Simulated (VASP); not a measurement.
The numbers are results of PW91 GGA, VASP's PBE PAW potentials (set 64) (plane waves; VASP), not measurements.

A VASP calculation is set up with these files.

### INCAR
```
SYSTEM = Na atom
PREC = Normal
ENCUT = 520
EDIFF = 1E-6
NELM = 200
ALGO = All
LREAL = .FALSE.
LASPH = .TRUE.
ISMEAR = 0
SIGMA = 0.01
GGA = 91
ISPIN = 2
MAGMOM = 1
LORBIT = 10
LWAVE = .FALSE.
LCHARG = .FALSE.
ISYM = 0
NUPDOWN = 1
```

### POSCAR
```
Na atom
1
   12.0000000000     0.0000000000     0.0000000000
    0.0000000000    12.5000000000     0.0000000000
    0.0000000000     0.0000000000    13.0000000000
Na
1
Direct
  0.0000000000   0.0000000000   0.0000000000
```

KPOINTS:
```
Automatic mesh
0
Gamma
1 1 1
0 0 0
```

POTCAR, in this order: Na_pv (PBE.64 set). Program: vasp_gam. Read from the step before: WAVECAR.

What VASP printed:

**OSZICAR**
```
       N       E                     dE             d eps       ncg     rms           ort
SDA:   1    -0.207925448063E+00   -0.20793E+00    0.00000E+00     8   0.312E-02   0.000E+00
CGA:   2    -0.208416976768E+00   -0.49153E-03   -0.49141E-03     8   0.150E-02  -0.270E-05
CGA:   3    -0.208665215619E+00   -0.24824E-03   -0.24801E-03     8   0.248E-03  -0.465E-05
CGA:   4    -0.208716143620E+00   -0.50928E-04   -0.50955E-04     8   0.724E-04  -0.178E-05
CGA:   5    -0.208736624461E+00   -0.20481E-04   -0.20974E-04     8   0.272E-04  -0.492E-05
CGA:   6    -0.208742589251E+00   -0.59648E-05   -0.59845E-05     8   0.862E-05  -0.622E-06
CGA:   7    -0.208744998142E+00   -0.24089E-05   -0.23866E-05     8   0.399E-05   0.296E-06
CGA:   8    -0.208746227294E+00   -0.12292E-05   -0.13101E-05     8   0.185E-05  -0.757E-06
SDA:   9    -0.208746518564E+00   -0.29127E-06   -0.68515E-06     8   0.259E-05  -0.171E-05
   1 F= -.20874652E+00 E0= -.20874652E+00  d E =-.377471E-40  mag=     1.0000
```

### OUTCAR
```
------------------------ aborting loop because EDIFF is reached ----------------------------------------
  FORCE on cell =-STRESS in cart. coord.  units (eV):
  Direction    XX          YY          ZZ          XY          YZ          ZX
  --------------------------------------------------------------------------------------
  Total       -0.0252438     -0.0144628     -0.0104229     -0.0000000     -0.0000000     -0.0000000
  in kB       -0.0207410     -0.0118830     -0.0085637     -0.0000000     -0.0000000     -0.0000000
  external PRESSURE =      -0.0137293 kB  Pullay stress =       0.0000000 kB
  volume of cell :     1950.00
      direct lattice vectors                 reciprocal lattice vectors
    12.000000000  0.000000000  0.000000000     0.083333333  0.000000000  0.000000000
     0.000000000 12.500000000  0.000000000     0.000000000  0.080000000  0.000000000
     0.000000000  0.000000000 13.000000000     0.000000000  0.000000000  0.076923077
 POSITION                                       TOTAL-FORCE (eV/Angst)
 -----------------------------------------------------------------------------------
      0.00000      0.00000      0.00000         0.000000      0.000000      0.000000
 -----------------------------------------------------------------------------------
    total drift:                                0.000000      0.000000      0.000000
  FREE ENERGIE OF THE ION-ELECTRON SYSTEM (eV)
  ---------------------------------------------------
  free  energy   TOTEN  =        -0.2087465186 eV

  energy  without entropy=       -0.2087465186  energy(sigma->0) =       -0.20874652

 total charge

# of ion       s       p       d       tot
------------------------------------------
    1        0.113   5.939   0.000   6.053

 magnetization (x)

# of ion       s       p       d       tot
------------------------------------------
    1        0.113   0.000   0.000   0.114
```
(Selected blocks of OUTCAR.)

**OUTCAR**
```
 val. band max:       -2.9925769468   @ k =   0.0000   0.0000   0.0000

 cond. band min:      -1.3029840930   @ k =   0.0000   0.0000   0.0000


 Fermi energy:        -2.8692529433

 spin component 1

 k-point     1 :       0.0000    0.0000    0.0000
  band No.  band energies     occupation
      1     -28.6404      1.00000
      2     -28.6404      1.00000
      3     -28.6403      1.00000
      4      -2.9926      1.00000
      5      -0.8727      0.00000
      6      -0.8578      0.00000
      7      -0.8392      0.00000
      8      -0.4699      0.00000

 Fermi energy:       -28.4667548584

 spin component 2

 k-point     1 :       0.0000    0.0000    0.0000
  band No.  band energies     occupation
      1     -28.5586      1.00000
      2     -28.5585      1.00000
      3     -28.5585      1.00000
      4      -1.3030      0.00000
      5       0.2774      0.00000
      6       0.9394      0.00000
      7       1.0229      0.00000
      8       1.0633      0.00000
```

The atom is in its ground configuration: a filled 2p shell and one unpaired 3s electron.

The cell is a free atom in a box.
